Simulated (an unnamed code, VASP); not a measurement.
# Cross-check of AlGaAs2 (AlAs/GaAs(110) interface) between VASP and the unnamed code, part 2 of 2

Wanted: the spread between two codes on one cell, functional and k mesh. Of the first pair: The structure shown is the start of the unnamed-code relaxation below; VASP solves that cell, so the two are compared at the walk's first step.

VASP 6.6.1 and the unnamed code.

So far. Step 3 (VASP: single point, PBE, start cell, pair 1): The run ends at a pressure of 1.50 GPa, with forces up to 0.071 eV/Å.

## 6. VASP: single point, PBE, cell relaxed in part, pair 2

Level of this step: PBE; plane waves and PAW (Al, As, Ga_d) (VASP).

The same cell, functional, mesh and smearing now go to VASP, with its own data sets.

File INCAR:

```
SYSTEM = AlGaAs2
PREC = Accurate
ENCUT = 500
EDIFF = 1E-06
NELM = 120
ISMEAR = -1
SIGMA = 0.01
LREAL = Auto
ALGO = Normal
GGA = PE
NBANDS = 128
LORBIT = 11
LWAVE = .FALSE.
LCHARG = .FALSE.
ISIF = 2
LASPH = .TRUE.
GGA_COMPAT = .FALSE.
EFERMI = MIDGAP
KPAR = 4
```

File POSCAR:

```
AlGaAs2
1.0
    3.9972746340      0.0000000000      0.0000000000
    0.0000000000      5.6530000000      0.0000000000
    0.0000000000      0.0000000000     32.7264930414
Al As Ga
8 16 8
Direct
    1.0000000000      0.0015706639      0.9999934091
    0.5000000000      0.5016572344      0.0623359747
    1.0000000000      0.0016734599      0.1247646450
    0.5000000000      0.5016957004      0.1871420128
    1.0000000000      0.0016957004      0.2495456506
    0.5000000000      0.5016734599      0.3119230184
    1.0000000000      0.0016572344      0.3743516887
    0.5000000000      0.5015706639      0.4366942543
    0.5000000000      0.7492108923      0.0000315941
    1.0000000000      0.2484395589      0.0623872360
    0.5000000000      0.7484568743      0.1247434523
    1.0000000000      0.2484278370      0.1871543563
    0.5000000000      0.7484278370      0.2495333071
    1.0000000000      0.2484568743      0.3119442111
    0.5000000000      0.7484395589      0.3743004274
    1.0000000000      0.2492108923      0.4366560693
    0.5000000000      0.7474140952      0.4991574520
    1.0000000000      0.2483857836      0.5618195859
    0.5000000000      0.7481863520      0.6244569731
    1.0000000000      0.2481785962      0.6870270300
    0.5000000000      0.7481785962      0.7496606334
    1.0000000000      0.2481863520      0.8122306903
    0.5000000000      0.7483857836      0.8748680775
    1.0000000000      0.2474140952      0.9375302114
    1.0000000000      0.0015834687      0.4992707815
    0.5000000000      0.5018275438      0.5618578078
    1.0000000000      0.0016563467      0.6244162901
    0.5000000000      0.5016355928      0.6870499400
    1.0000000000      0.0016355928      0.7496377234
    0.5000000000      0.5016563467      0.8122713733
    1.0000000000      0.0018275438      0.8748298556
    0.5000000000      0.5015834687      0.9374168819
```

File KPOINTS:

```
Automatic mesh
0
Gamma
8 6 1
0 0 0
```

PAW data sets: Al, As and Ga_d (PBE family, release 64).

Command:

```sh
$ mpirun -np 4 vasp_std
```

The program printed:

```text
[... set-up lines as in an earlier step ...]
 entering main loop
       N       E                     dE             d eps       ncg     rms          rms(c)
DAV:   1     0.199416889500E+04    0.19942E+04   -0.77677E+04  5136   0.179E+03
DAV:   2     0.267532591575E+03   -0.17266E+04   -0.16657E+04  5736   0.494E+02
DAV:   3    -0.103778071317E+03   -0.37131E+03   -0.34514E+03  6352   0.177E+02
DAV:   4    -0.141834941134E+03   -0.38057E+02   -0.37405E+02  6480   0.538E+01
[...]
DAV:  14    -0.141132458098E+03   -0.91155E-05   -0.58187E-05  6272   0.383E-02    0.497E-03
DAV:  15    -0.141132459908E+03   -0.18100E-05   -0.64646E-06  5792   0.335E-02    0.197E-03
DAV:  16    -0.141132460305E+03   -0.39768E-06   -0.33247E-06  4320   0.983E-03
   1 F= -.14113246E+03 E0= -.14113246E+03  d E =-.524336E-17
```

From OUTCAR (step 6):

```text
  Total       12.0321094      9.1692300      0.8664141      0.0000000      0.0000000      0.0000000
  in kB       26.0681321     19.8655688      1.8771270      0.0000000      0.0000000      0.0000000
  external PRESSURE =      15.9369426 kB  Pullay stress =       0.0000000 kB

 POSITION                                       TOTAL-FORCE (eV/Angst)
 -----------------------------------------------------------------------------------
      0.00000      0.00888     32.72628         0.000000     -0.000361     -0.000663
      1.99864      2.83587      2.04004         0.000000      0.001313     -0.000533
      0.00000      0.00946      4.08311         0.000000      0.000940      0.002215
      1.99864      2.83609      6.12450         0.000000      0.001246      0.000180
      0.00000      0.00959      8.16675         0.000000      0.001246     -0.000180
      1.99864      2.83596     10.20815         0.000000      0.000940     -0.002215
      0.00000      0.00937     12.25122         0.000000      0.001313      0.000533
      1.99864      2.83538     14.29147         0.000000     -0.000361      0.000663
      1.99864      4.23529      0.00103         0.000000      0.000808      0.008165
      0.00000      1.40443      2.04172         0.000000      0.005392     -0.001926
      1.99864      4.23103      4.08242         0.000000      0.000290      0.000603
      0.00000      1.40436      6.12491         0.000000      0.000410     -0.000670
      1.99864      4.23086      8.16635         0.000000      0.000410      0.000670
      0.00000      1.40453     10.20884         0.000000      0.000290     -0.000603
[...]
-----------------------------------------------------------------------------------
    total drift:                                0.000000      0.009775     -0.000254

  FREE ENERGIE OF THE ION-ELECTRON SYSTEM (eV)
  ---------------------------------------------------
  free  energy   TOTEN  =      -141.1324603054 eV

  energy  without entropy=     -141.1324603054  energy(sigma->0) =     -141.13246031

[... 1 part as in an earlier step ...]

[... 2 further parts left out ...]
[key lines of the parts left out:]
E-fermi :   4.3414
```

The run ends at a pressure of 1.59 GPa, with forces up to 0.0096 eV/Å.

## 7. Comparison

What differs besides the data sets and the points named for the pairs above, as far as they apply: the data sets hold 368 valence electrons in the unnamed code (on its default PAW (the set named soft_2) files) and 208 in VASP; the cutoff is 420 eV in the unnamed code and 500 eV in VASP (PREC = Accurate, projectors in real space). Total energies have different zeros and are not compared.

Both answers:

| quantity | unnamed code | VASP | difference |
| --- | --- | --- | --- |
| pressure (GPa) | 1.41 | 1.59 | -0.18 |
| gap on the k mesh (eV) | 0.730 | 0.734 | -0.004 |

The largest component of a force difference here is 6 meV/Å. A gap on the mesh is an upper bound, since the band edges may lie between its points.

## 8. Results

```json
{
 "r.m.s. force difference (single point, PBE, start cell, pair 1)": "2.3 meV/Å",
 "difference in gap on the k mesh (single point, PBE, cell relaxed in part, pair 2)": "-0.0039 eV"
}
```

What this shows: The r.m.s. force difference is 2.3 meV/Å (single point, PBE, start cell, pair 1), within the 12 meV/Å picked in this series as the mark of a large difference. The data sets hold unlike numbers of valence electrons (368 in the unnamed code and 208 in VASP), so part of the differences may come from the potentials. Such differences can come from data sets, numerical settings and the points named under the comparisons, not from the functional's error against experiment.

[Lines on the potential files, build, host, timing and source positions are cut from VASP's logs without a mark.]

[Logs are printed without paths, hosts, clocks, repeated set-up lines and the standing remarks that a program may print on its own settings, such as how far it seeks lower states.]

[Hosts, paths, dates, database ids (printed as entryN), source tags and the programs' standing remarks are cut or masked in the printed files.]

[VASP runs that did not converge can be left out without a line of their own.]
